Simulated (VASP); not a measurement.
# MgTi3O4 (Pm-3m) in VASP: a series of runs, part 3 of 3

VASP 6.6.1. The steps go on from the part before.

### 4 Relaxation of cell and atoms, PBE

This run uses another cell than the first one, of 11.44 Å³/atom, 1.094 times its volume.

File INCAR:

```
PREC = Normal
ENCUT = 520
EDIFF = 1E-4
ISMEAR = 0
SIGMA = 0.15
LREAL = F
LASPH = T
NELM = 60
ALGO = Fast
ISIF = 3
LWAVE = F
LCHARG = F
GGA = PE
IBRION = 2
NSW = 24
EDIFFG = -0.08
```

File KPOINTS:

```
regular mesh
0
Gamma
  3 3 3
```

File POSCAR:

```
MgTi3O4
1.0
    4.5071091900      0.0000000000      0.0000000000
    0.0000000000      4.5071091900      0.0000000000
    0.0000000000      0.0000000000      4.5071091900
Mg Ti O
1 3 4
Direct
    0.0000000000      0.0000000000      0.0000000000
    0.5000000000      0.0000000000      0.0000000000
    0.0000000000      0.5000000000      0.0000000000
    0.0000000000      0.0000000000      0.5000000000
    0.0000000000      0.5000000000      0.5000000000
    0.5000000000      0.0000000000      0.5000000000
    0.5000000000      0.5000000000      0.0000000000
    0.5000000000      0.5000000000      0.5000000000
```

Potentials or basis: VASP PAW PBE potentials, release 64 (Mg, Ti_sv, O).

On the command line:

```bash
> cat potpaw_PBE.64/Mg/POTCAR potpaw_PBE.64/Ti_sv/POTCAR potpaw_PBE.64/O/POTCAR > POTCAR
> mpirun -np 1 vasp_std > vasp.out
```

OUTCAR:

```text
PREC = Normal
   ENCUT = 520
   EDIFF = 1E-4
   ISMEAR = 0
   LREAL = F
   LASPH = T
   NELM = 60
   ISIF = 3
   GGA = PE
   IBRION = 2
   NSW = 24
   EDIFFG = -0.08

 ion  position               nearest neighbor table
   1  0.000  0.000  0.000-   2 2.25   3 2.25   4 2.25   4 2.25   3 2.25   2 2.25
   2  0.500  0.000  0.000-   1 2.25   6 2.25   7 2.25   6 2.25   7 2.25   1 2.25
   3  0.000  0.500  0.000-   1 2.25   5 2.25   7 2.25   5 2.25   1 2.25   7 2.25
   4  0.000  0.000  0.500-   1 2.25   5 2.25   6 2.25   1 2.25   5 2.25   6 2.25
   5  0.000  0.500  0.500-   3 2.25   4 2.25   3 2.25   4 2.25
   6  0.500  0.000  0.500-   2 2.25   4 2.25   2 2.25   4 2.25
   7  0.500  0.500  0.000-   2 2.25   3 2.25   2 2.25   3 2.25
   8  0.500  0.500  0.500-

  LATTYP: Found a simple cubic cell.
 ALAT       =     4.5071091900

  Lattice vectors:
[... 180 lines left out ...]
  -------------------------------------------------------------------------------------
  Total        3.9663648      3.9663648      3.9663648     -0.0000000      0.0000000     -0.0000000
  in kB       69.4079160     69.4079160     69.4079160     -0.0000000      0.0000000     -0.0000000
  external PRESSURE =      69.4079160 kB  Pullay stress =       0.0000000 kB
[... 71 lines left out ...]
--------------------------------------- Ionic step        3  -------------------------------------------

 number of electron      61.9999831 magnetization

 Free energy of the ion-electron system (eV)
  ---------------------------------------------------
  ext. energy  EPLUGINS =         0.00000000
  ---------------------------------------------------
  free energy    TOTEN  =       -47.00702539 eV

  energy without entropy =      -46.94661194  energy(sigma->0) =      -46.97681866

 E-fermi :   6.0223     XC(G=0): -11.3048

 val. band max:        5.9196791949   @ k =   0.3333   0.3333   0.0000
 cond. band min:       6.0619840369   @ k =   0.3333   0.0000   0.0000
 fundamental gap:      0.1423048420
 Fermi energy:         6.0222615050

 k-point     1 :       0.0000    0.0000    0.0000
  band No.  band energies     occupation
      1     -51.2755      2.00000
      2     -51.2428      2.00000
      3     -51.2428      2.00000
      4     -27.6284      2.00000
      5     -27.6284      2.00000
      6     -27.6284      2.00000
[... 184 lines left out ...]
  FREE ENERGIE OF THE ION-ELECTRON SYSTEM (eV)
  ---------------------------------------------------
  free  energy   TOTEN  =       -47.0070253877 eV

  energy  without entropy=      -46.9466119404  energy(sigma->0) =      -46.97681866

 reached required accuracy - stopping structural energy minimisation
```

OSZICAR:

```text
N       E                     dE             d eps       ncg     rms          rms(c)
DAV:   1     0.860806227958E+03    0.86081E+03   -0.31481E+04   296   0.196E+03
DAV:   2     0.959221060335E+02   -0.76488E+03   -0.74206E+03   301   0.584E+02
DAV:   3    -0.467224214992E+02   -0.14264E+03   -0.13632E+03   489   0.206E+02
[... 38 lines left out ...]
RMM:   6    -0.470061762824E+02    0.80585E-02   -0.10063E-02   385   0.581E-01    0.183E-01
RMM:   7    -0.470069947606E+02   -0.81848E-03   -0.55569E-03   384   0.352E-01    0.162E-01
RMM:   8    -0.470075570535E+02   -0.56229E-03   -0.16420E-03   334   0.190E-01    0.255E-01
RMM:   9    -0.470069618441E+02    0.59521E-03   -0.10311E-03   308   0.127E-01    0.317E-02
RMM:  10    -0.470070253877E+02   -0.63544E-04   -0.20844E-04   208   0.704E-02
   3 F= -.47007025E+02 E0= -.46976819E+02  d E =-.960010E-01
```

CONTCAR:

```text
MgTi3O4
   1.00000000000000
     4.5818842283254275   -0.0000000000000000   -0.0000000000000000
    -0.0000000000000000    4.5818842283254275   -0.0000000000000000
     0.0000000000000000    0.0000000000000000    4.5818842283254275
  Mg              Ti              O
     1     3     4
Direct
     0.0000000000000000    0.0000000000000000    0.0000000000000000
     0.5000000000000000    0.0000000000000000    0.0000000000000000
     0.0000000000000000    0.5000000000000000    0.0000000000000000
     0.0000000000000000    0.0000000000000000    0.5000000000000000
     0.0000000000000000    0.5000000000000000    0.5000000000000000
     0.5000000000000000    0.0000000000000000    0.5000000000000000
     0.5000000000000000    0.5000000000000000    0.0000000000000000
     0.5000000000000000    0.5000000000000000    0.5000000000000000

  0.00000000E+00  0.00000000E+00  0.00000000E+00
  0.00000000E+00  0.00000000E+00  0.00000000E+00
  0.00000000E+00  0.00000000E+00  0.00000000E+00
  0.00000000E+00  0.00000000E+00  0.00000000E+00
  0.00000000E+00  0.00000000E+00  0.00000000E+00
  0.00000000E+00  0.00000000E+00  0.00000000E+00
  0.00000000E+00  0.00000000E+00  0.00000000E+00
  0.00000000E+00  0.00000000E+00  0.00000000E+00
```

Wall time 31 s (1 thread of Intel Xeon Platinum 8488C (Sapphire Rapids), shared host); peak memory 0.16 GiB.

What came out:

```
Free energy                            : -47.0070 eV
Relaxed volume                         : 12.02 Å³/atom
Relaxed cell                           : a = 4.582 Å, b = 4.582 Å, c = 4.582 Å, α = 90.00°, β = 90.00°, γ = 90.00°
Space group after relaxing (to 0.05 Å) : Pm-3m (No. 221)
Energy gained by relaxing              : 12.0 meV/atom
Ionic steps                            : 3
Pressure after relaxing                : 0.0 GPa
Band gap on the k mesh                 : none (metal or under the smearing width)
```

Step by step:
```
step  energy change (eV)  largest force (eV/Å)  pressure (GPa)  volume (Å³)
   1              0.0000                0.0000            6.94        91.56
   2             -0.0790                0.0000           -2.60        98.29
   3             -0.0960                0.0000            0.00        96.19
```

Final structure:
```
CELL_PARAMETERS angstrom
4.58188 0.00000 0.00000
0.00000 4.58188 0.00000
0.00000 0.00000 4.58188
ATOMIC_POSITIONS crystal
Mg 0.00000 0.00000 0.00000
Ti 0.50000 0.00000 0.00000
Ti 0.00000 0.50000 0.00000
Ti 0.00000 0.00000 0.50000
O 0.00000 0.50000 0.50000
O 0.50000 0.00000 0.50000
O 0.50000 0.50000 0.00000
O 0.50000 0.50000 0.50000
```

Caveat: the k mesh is coarse (spacing up to 0.46 Å⁻¹), so the values aren't converged; semilocal functionals often make such compounds metallic where correlation or magnetic order opens a gap, which also shifts bond lengths; the relaxation stopped at a loose force limit of 0.08 eV/Å, so its end isn't a converged minimum.

### 5 Relaxation of cell and atoms, PBE

This run uses another cell than the first one, of 13.69 Å³/atom, 1.309 times its volume.

INCAR is that of step 4.

KPOINTS is that of step 4.

File POSCAR:

```
MgTi3O4
1.0
   -3.0138951700      3.0138951700      3.0138951700
    3.0138951700     -3.0138951700      3.0138951700
    3.0138951700      3.0138951700     -3.0138951700
Mg Ti O
1 3 4
Direct
    0.0000000000      0.0000000000      0.0000000000
    0.0000000000      0.5000000000      0.5000000000
    0.5000000000      0.0000000000      0.5000000000
    0.5000000000      0.5000000000      0.0000000000
    0.5000000000      0.5000000000      0.5000000000
    0.0000000000      0.0000000000      0.5000000000
    0.0000000000      0.5000000000      0.0000000000
    0.5000000000      0.0000000000      0.0000000000
```

On the command line:

```bash
> cat potpaw_PBE.64/Mg/POTCAR potpaw_PBE.64/Ti_sv/POTCAR potpaw_PBE.64/O/POTCAR > POTCAR
> mpirun -np 1 vasp_std > vasp.out
```

Wall time 49 s (1 thread of Intel Xeon Platinum 8488C (Sapphire Rapids), shared host); peak memory 0.18 GiB.

The run converged. Its results:

| Item | Value |
| --- | --- |
| Free energy | -60.0006 eV |
| Relaxed volume | 9.28 Å³/atom |
| Relaxed cell | a = 4.585 Å, b = 4.585 Å, c = 4.585 Å, α = 109.47°, β = 109.47°, γ = 109.47° |
| Space group after relaxing (to 0.05 Å) | Im-3m (No. 229) |
| Energy gained by relaxing | 632.9 meV/atom |
| Ionic steps | 3 |
| Pressure after relaxing | 0.3 GPa |
| Band gap on the k mesh | 0.54 eV, indirect (least direct gap 1.20 eV) |

The path:
| step | energy change (eV) | largest force (eV/Å) | pressure (GPa) | volume (Å³) |
| --- | --- | --- | --- | --- |
| 1 | 0.0000 | 0.0000 | -32.27 | 109.51 |
| 2 | -4.9873 | 0.0000 | 8.48 | 71.37 |
| 3 | -5.0635 | 0.0000 | 0.34 | 74.21 |

Final structure:
```cif
data_structure
_symmetry_space_group_name_H-M 'P 1'
_symmetry_Int_Tables_number 1
_cell_length_a 4.5852
_cell_length_b 4.5852
_cell_length_c 4.5852
_cell_angle_alpha 109.471
_cell_angle_beta 109.471
_cell_angle_gamma 109.471
_cell_volume 74.21
loop_
_atom_site_label
_atom_site_type_symbol
_atom_site_fract_x
_atom_site_fract_y
_atom_site_fract_z
_atom_site_occupancy
Mg1 Mg 0.00000 0.00000 0.00000 1
Ti1 Ti 0.00000 0.50000 0.50000 1
Ti2 Ti 0.50000 0.00000 0.50000 1
Ti3 Ti 0.50000 0.50000 0.00000 1
O1 O 0.50000 0.50000 0.50000 1
O2 O 0.00000 0.00000 0.50000 1
O3 O 0.00000 0.50000 0.00000 1
O4 O 0.50000 0.00000 0.00000 1
```

Levels at points of the mesh, in eV from the valence-band top:
```csv
k point,band 27,band 28,band 29,band 30,band 31,band 32,band 33,band 34,band 35,band 36
"(0.00, 0.00, 0.00)",-3.50,-3.34,-2.14,-2.14,-2.14,0.54,0.54,0.54,0.76,0.94
```

Caveat: the k mesh is coarse (spacing up to 0.49 Å⁻¹), so the values aren't converged; the volume moved by over 15 % at a fixed basis, so the end points are rough; an odd mesh through Γ misses points on the zone boundary, where band edges often lie; the relaxation stopped at a loose force limit of 0.08 eV/Å, so its end isn't a converged minimum.
